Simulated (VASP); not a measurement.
Level of theory: PBE GGA, VASP's PBE PAW potentials (set 64) (plane waves; VASP 6.6.1).

A VASP calculation is set up with these files.

KPOINTS:
```
Automatic
0
gamma
 7 10 1
```

**INCAR**
```
ALGO = Normal
DIPOL = 0.5 0.5 0.5
EDIFF = 1E-6
ENCUT = 400
GGA = PE
IDIPOL = 3
ISMEAR = 1
LASPH = .True.
LCHARG = .False.
LDIPOL = .True.
LMAXMIX = 4
LORBIT = 11
LREAL = .False.
LVHAR = .True.
LWAVE = .False.
NELM = 100
NELMIN = 4
PREC = Normal
SIGMA = 0.1
SYSTEM = Ru(100) slab
```

POSCAR:
```
Ru(100) slab
1.0
  4.2896795496   0.0000000000   0.0000000000
  0.0000000000   2.7221462324   0.0000000000
  0.0000000000   0.0000000000  24.4970218545
Ru
8
Cart
  1.0724198874   1.3610731162   9.0972857166
  3.2172596622   0.0000000000   8.4507942344
  1.0724198874   0.0000000000  11.4200186007
  3.2172596622   1.3610731162  10.6663439955
  1.0724198874   1.3610731162  13.8306778590
  3.2172596622   0.0000000000  13.0770032538
  1.0724198874   0.0000000000  16.0462276201
  3.2172596622   1.3610731162  15.3997361379
```

POTCAR, in this order: Ru_pv (PBE.64 set). Program: vasp_std. Read from the step before: WAVECAR.

The resulting files:

**OUTCAR**
```
 ion  position               nearest neighbor table
   1  0.250  0.500  0.371-   2 2.62   2 2.62   2 2.62   2 2.62   4 2.66   4 2.66   3 2.69   3 2.69
  LATTYP: Found a simple orthorhombic cell.
 ALAT       =     2.7221462324
 B/A-ratio  =     1.5758446400
 C/A-ratio  =     8.9991571955
 Subroutine PRICEL returns:
 Original cell was already a primitive cell.
 Subroutine GETGRP returns: Found  8 space group operations
The static configuration has the point symmetry C_2h.
 The point group associated with its full space group is D_2h.
The dynamic configuration has the point symmetry C_2h.
 Subroutine INISYM returns: Found  8 space group operations
 Subroutine IBZKPT returns following result:
 Found     24 irreducible k-points:

 Following reciprocal coordinates:
            Coordinates               Weight
  0.000000  0.000000  0.000000      1.000000
  0.142857  0.000000  0.000000      2.000000
  0.285714  0.000000  0.000000      2.000000
  0.428571  0.000000  0.000000      2.000000
  0.000000  0.100000  0.000000      2.000000
  0.142857  0.100000  0.000000      4.000000
  0.285714  0.100000  0.000000      4.000000
  0.428571  0.100000  0.000000      4.000000
  0.000000  0.200000  0.000000      2.000000
  0.142857  0.200000  0.000000      4.000000
  0.285714  0.200000  0.000000      4.000000
  0.428571  0.200000  0.000000      4.000000
  0.000000  0.300000  0.000000      2.000000
  0.142857  0.300000  0.000000      4.000000
  0.285714  0.300000  0.000000      4.000000
  0.428571  0.300000  0.000000      4.000000
  0.000000  0.400000  0.000000      2.000000
  0.142857  0.400000  0.000000      4.000000
  0.285714  0.400000  0.000000      4.000000
  0.428571  0.400000  0.000000      4.000000
  0.000000  0.500000  0.000000      1.000000
  0.142857  0.500000  0.000000      2.000000
  0.285714  0.500000  0.000000      2.000000
  0.428571  0.500000  0.000000      2.000000
   k-points           NKPTS =     24   k-points in BZ     NKDIM =     24   number of bands    NBANDS=     67
   number of dos      NEDOS =    301   number of ions     NIONS =      8
   total plane-waves  NPLWV =  40320
   dimension x,y,z NGX =    24 NGY =   14 NGZ =  120
   dimension x,y,z NGXF=    48 NGYF=   28 NGZF=  240
   ions per type =               8
   PREC   = normal    normal or accurate (medium, high low for compatibility)
   ISTART =      1    job   : 0-new  1-cont  2-samecut
   ICHARG =      0    charge: 1-file 2-atom 10-const
   ISPIN  =      1    spin polarized calculation?
   LNONCOLLINEAR =      F non collinear calculations
   LSORBIT =      F    spin-orbit coupling
   INIWAV =      1    electr: 0-lowe 1-rand  2-diag
   ENCUT  =  400.0 eV  29.40 Ry    5.42 a.u.   7.00  4.44 39.95*2*pi/ulx,y,z
   NELM   =    100;   NELMIN=  4; NELMDL=  0     # of ELM steps
   EDIFF  = 0.1E-05   stopping-criterion for ELM
   LREAL  =      F    real-space projection
   NLSPLINE    = F    spline interpolate recip. space projectors
   LMAXMIX     =    4 max onsite mixed and CHGCAR
   VOSKOWN=      0    Vosko Wilk Nusair interpolation
   EDIFFG = 0.1E-04   stopping-criterion for IOM
   NSW    =      0    number of steps for IOM
   NBLOCK =      1;   KBLOCK =      1    inner block; outer block
   IBRION =     -1    ionic relax: 0-MD 1-quasi-New 2-CG
   NFREE  =      0    steps in history (QN), initial steepest desc. (CG)
   ISIF   =      2    stress and relaxation
   ISYM   =      2    0-nonsym 1-usesym 2-fastsym
   TEIN   =    0.0    initial temperature
   TEBEG  =    0.0;   TEEND  =   0.0 temperature during run
   SMASS  =  -3.00    Nose mass-parameter (am)
   PSTRESS=    0.0 pullay stress
   NELECT =     112.0000    total number of electrons
   EFERMI =   0.00;   METHOD = LEGACY
...
```

OSZICAR:
```
       N       E                     dE             d eps       ncg     rms          rms(c)
DAV:   1    -0.694700627983E+02   -0.69470E+02   -0.37648E-03  3977   0.507E-01    0.345E-01
DAV:   2    -0.694947480929E+02   -0.24685E-01   -0.77032E-02  4076   0.238E+00    0.148E+00
DAV:   3    -0.694699957940E+02    0.24752E-01   -0.55645E-02  4156   0.185E+00    0.378E-01
DAV:   4    -0.694684717884E+02    0.15240E-02   -0.53851E-03  3961   0.553E-01    0.274E-02
DAV:   5    -0.694685039609E+02   -0.32173E-04   -0.22190E-04  3645   0.879E-02    0.311E-02
DAV:   6    -0.694684954465E+02    0.85144E-05   -0.28942E-05  3890   0.456E-02    0.555E-03
DAV:   7    -0.694684959820E+02   -0.53552E-06   -0.15212E-06  2165   0.706E-03
   1 F= -.69468496E+02 E0= -.69467865E+02  d E =-.189172E-02
```

OUTCAR:
```
------------------------ aborting loop because EDIFF is reached ----------------------------------------
  FORCE on cell =-STRESS in cart. coord.  units (eV):
  Direction    XX          YY          ZZ          XY          YZ          ZX
  --------------------------------------------------------------------------------------
  Total       -1.1311810     -5.5252604     -0.7282867      0.0000000      0.0000000      0.0000000
  in kB       -6.3356779    -30.9466572     -4.0790910      0.0000000      0.0000000      0.0000000
  external PRESSURE =     -13.7871420 kB  Pullay stress =       0.0000000 kB
  volume of cell :      286.06
      direct lattice vectors                 reciprocal lattice vectors
     4.289679550  0.000000000  0.000000000     0.233117646  0.000000000  0.000000000
     0.000000000  2.722146232  0.000000000     0.000000000  0.367357193  0.000000000
     0.000000000  0.000000000 24.497021855     0.000000000  0.000000000  0.040821289
 POSITION                                       TOTAL-FORCE (eV/Angst)
 -----------------------------------------------------------------------------------
      1.07242      1.36107      9.09729         0.000000      0.000000      0.025352
      3.21726      0.00000      8.45079         0.000000     -0.000000     -0.028617
      1.07242      0.00000     11.42002         0.000000     -0.000000      0.002004
      3.21726      1.36107     10.66634         0.000000     -0.000000      0.009850
      1.07242      1.36107     13.83068        -0.000000     -0.000000     -0.009850
      3.21726      0.00000     13.07700         0.000000      0.000000     -0.002004
      1.07242      0.00000     16.04623        -0.000000     -0.000000      0.028617
      3.21726      1.36107     15.39974         0.000000     -0.000000     -0.025352
 -----------------------------------------------------------------------------------
    total drift:                                0.000000      0.000000     -0.000000
  FREE ENERGIE OF THE ION-ELECTRON SYSTEM (eV)
  ---------------------------------------------------
  free  energy   TOTEN  =       -69.4684959820 eV

  energy  without entropy=      -69.4666042587  energy(sigma->0) =      -69.46786541

 total charge

# of ion       s       p       d       tot
------------------------------------------
    1        0.407   6.260   5.936  12.602
    2        0.391   6.209   5.985  12.585
    3        0.391   6.296   5.947  12.634
    4        0.408   6.310   5.948  12.666
    5        0.408   6.310   5.948  12.666
    6        0.391   6.296   5.947  12.634
    7        0.391   6.209   5.985  12.585
    8        0.407   6.260   5.936  12.602
--------------------------------------------------
tot          3.193  50.150  47.631 100.975
```
(Selected blocks of OUTCAR.)

The cell is a thin slab with vacuum, built from Ru (hcp): (100) face.
